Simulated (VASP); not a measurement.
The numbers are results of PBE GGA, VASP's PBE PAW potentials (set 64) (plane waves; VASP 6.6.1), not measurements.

A VASP calculation is set up with these files.

POSCAR:
```
CaO
1.0
  0.0483909624   2.4195481199   2.4195481199
  2.4679390823   0.0000000000   2.4679390823
  2.4195481199   2.4195481199   0.0483909624
Ca O
1 1
Direct
  0.0000000000   0.0000000000   0.0000000000
  0.5000000000   0.5000000000   0.5000000000
```

KPOINTS:
```
Automatic mesh
0
G
  10 10 10
```

**INCAR**
```
! general
SYSTEM  =  CaO
PREC    =  Accurate
ENCUT   =  600   ! plane-wave cut-off (eV)
LREAL   =  .FALSE.   ! projection in real space or not
LASPH   =  .TRUE.   ! aspherical one-centre terms

! electronic loop
EDIFF   =  1E-7   ! SCF stop (eV)
NELM    =  100   ! most electronic steps
ALGO    =  Normal   ! blocked Davidson

! smearing
ISMEAR  =  0   ! Gaussian
SIGMA   =  0.05

! functional
GGA     =  PE

! ions
ISIF    =  2   ! forces and stress, cell fixed

! output
LWAVE   =  .FALSE.
LCHARG  =  .FALSE.
```

POTCAR, in this order: Ca_sv O (PBE.64 set). Program: vasp_std.

Output of the run:

File OUTCAR:
```
 ion  position               nearest neighbor table
   1  0.000  0.000  0.000-   2 2.42   2 2.42   2 2.42   2 2.42   2 2.42   2 2.42
   2  0.500  0.500  0.500-   1 2.42   1 2.42   1 2.42   1 2.42   1 2.42   1 2.42
  LATTYP: Found a body centered orthorhombic cell.
 ALAT       =     3.3533226107
 B/A-ratio  =     1.0408163265
 C/A-ratio  =     1.4430750636
 Subroutine PRICEL returns:
 Original cell was already a primitive cell.
 Subroutine GETGRP returns: Found  8 space group operations
The static configuration has the point symmetry D_2h.
The dynamic configuration has the point symmetry D_2h.
 Subroutine INISYM returns: Found  8 space group operations
 Subroutine IBZKPT returns following result:
 Found    171 irreducible k-points:

 Following reciprocal coordinates:
            Coordinates               Weight
  0.000000  0.000000  0.000000      1.000000
  0.100000  0.000000  0.000000      4.000000
  0.200000  0.000000  0.000000      4.000000
  0.300000  0.000000 -0.000000      4.000000
  0.400000  0.000000  0.000000      4.000000
  0.500000  0.000000  0.000000      2.000000
 -0.000000  0.100000 -0.000000      4.000000
  0.100000  0.100000  0.000000      4.000000
  0.200000  0.100000  0.000000      8.000000
  0.300000  0.100000 -0.000000      8.000000
  0.400000  0.100000  0.000000      8.000000
  0.500000  0.100000  0.000000      8.000000
 -0.400000  0.100000 -0.000000      8.000000
 -0.300000  0.100000  0.000000      8.000000
 -0.200000  0.100000 -0.000000      8.000000
 -0.100000  0.100000 -0.000000      8.000000
 -0.000000  0.200000 -0.000000      4.000000
  0.100000  0.200000 -0.000000      8.000000
  0.200000  0.200000  0.000000      4.000000
  0.300000  0.200000 -0.000000      8.000000
  0.400000  0.200000  0.000000      8.000000
  0.500000  0.200000 -0.000000      8.000000
 -0.400000  0.200000 -0.000000      8.000000
 -0.300000  0.200000  0.000000      8.000000
 -0.200000  0.200000 -0.000000      8.000000
 -0.100000  0.200000 -0.000000      8.000000
  0.000000  0.300000  0.000000      4.000000
  0.100000  0.300000  0.000000      8.000000
  0.200000  0.300000  0.000000      8.000000
  0.300000  0.300000  0.000000      4.000000
  0.400000  0.300000  0.000000      8.000000
  0.500000  0.300000  0.000000      8.000000
 -0.400000  0.300000 -0.000000      8.000000
 -0.300000  0.300000  0.000000      8.000000
 -0.200000  0.300000 -0.000000      8.000000
 -0.100000  0.300000 -0.000000      8.000000
 -0.000000  0.400000 -0.000000      4.000000
  0.100000  0.400000 -0.000000      8.000000
  0.200000  0.400000 -0.000000      8.000000
  0.300000  0.400000 -0.000000      8.000000
   k-points           NKPTS =    171   k-points in BZ     NKDIM =    171   number of bands    NBANDS=     12
   number of dos      NEDOS =    301   number of ions     NIONS =      2
   total plane-waves  NPLWV =  21952
   dimension x,y,z NGX =    28 NGY =   28 NGZ =   28
   dimension x,y,z NGXF=    56 NGYF=   56 NGZF=   56
   ions per type =               1   1
   PREC   = accura    normal or accurate (medium, high low for compatibility)
   ISTART =      0    job   : 0-new  1-cont  2-samecut
   ICHARG =      2    charge: 1-file 2-atom 10-const
   ISPIN  =      1    spin polarized calculation?
   LNONCOLLINEAR =      F non collinear calculations
   LSORBIT =      F    spin-orbit coupling
   INIWAV =      1    electr: 0-lowe 1-rand  2-diag
   ENCUT  =  600.0 eV  44.10 Ry    6.64 a.u.   6.83  6.97  6.83*2*pi/ulx,y,z
   NELM   =    100;   NELMIN=  2; NELMDL= -5     # of ELM steps
   EDIFF  = 0.1E-06   stopping-criterion for ELM
   LREAL  =      F    real-space projection
...
```

**OSZICAR**
```
       N       E                     dE             d eps       ncg     rms          rms(c)
DAV:   1     0.141972252160E+03    0.14197E+03   -0.95498E+03  4112   0.153E+03
DAV:   2    -0.631776900030E+01   -0.14829E+03   -0.14033E+03  4660   0.354E+02
DAV:   3    -0.142253648623E+02   -0.79076E+01   -0.78172E+01  5272   0.822E+01
DAV:   4    -0.145026355036E+02   -0.27727E+00   -0.27699E+00  5952   0.140E+01
DAV:   5    -0.145067128779E+02   -0.40774E-02   -0.40768E-02  5184   0.167E+00    0.856E+00
DAV:   6    -0.128433425086E+02    0.16634E+01   -0.88393E+00  4792   0.276E+01    0.369E+00
DAV:   7    -0.127980651824E+02    0.45277E-01   -0.73486E-01  5740   0.842E+00    0.175E+00
DAV:   8    -0.127989291845E+02   -0.86400E-03   -0.84008E-02  4448   0.330E+00    0.439E-01
DAV:   9    -0.127968332865E+02    0.20959E-02   -0.25883E-02  5184   0.131E+00    0.139E-01
DAV:  10    -0.127972849659E+02   -0.45168E-03   -0.23296E-03  4364   0.489E-01    0.263E-02
DAV:  11    -0.127973363582E+02   -0.51392E-04   -0.38519E-04  5960   0.162E-01    0.309E-02
DAV:  12    -0.127973210773E+02    0.15281E-04   -0.62516E-05  4880   0.853E-02    0.494E-03
DAV:  13    -0.127973210060E+02    0.71255E-07   -0.43444E-06  5472   0.207E-02    0.897E-04
DAV:  14    -0.127973208682E+02    0.13786E-06   -0.20660E-07  4788   0.524E-03    0.413E-04
DAV:  15    -0.127973209662E+02   -0.98016E-07   -0.38981E-08  2588   0.256E-03
   1 F= -.12797321E+02 E0= -.12797321E+02  d E =-.134687E-18
```

### OUTCAR
```
------------------------ aborting loop because EDIFF is reached ----------------------------------------
  FORCE on cell =-STRESS in cart. coord.  units (eV):
  Direction    XX          YY          ZZ          XY          YZ          ZX
  --------------------------------------------------------------------------------------
  Total       -0.0066041     -0.0344608     -0.0066041      0.0000000      0.0000000     -0.5319006
  in kB       -0.3736484     -1.9497430     -0.3736484      0.0000000      0.0000000    -30.0941466
  external PRESSURE =      -0.8990133 kB  Pullay stress =       0.0000000 kB
  volume of cell :       28.32
      direct lattice vectors                 reciprocal lattice vectors
     0.048390962  2.419548120  2.419548120    -0.210867508  0.206650157  0.210867508
     2.467939082  0.000000000  2.467939082     0.202598194 -0.206650157  0.202598194
     2.419548120  2.419548120  0.048390962     0.210867508  0.206650157 -0.210867508
  FREE ENERGIE OF THE ION-ELECTRON SYSTEM (eV)
  ---------------------------------------------------
  free  energy   TOTEN  =       -12.7973209662 eV

  energy  without entropy=      -12.7973209662  energy(sigma->0) =      -12.79732097
```
(Selected blocks of OUTCAR.)

The compound is CaO in the rock salt structure. This cell was strained or had an atom moved on purpose.
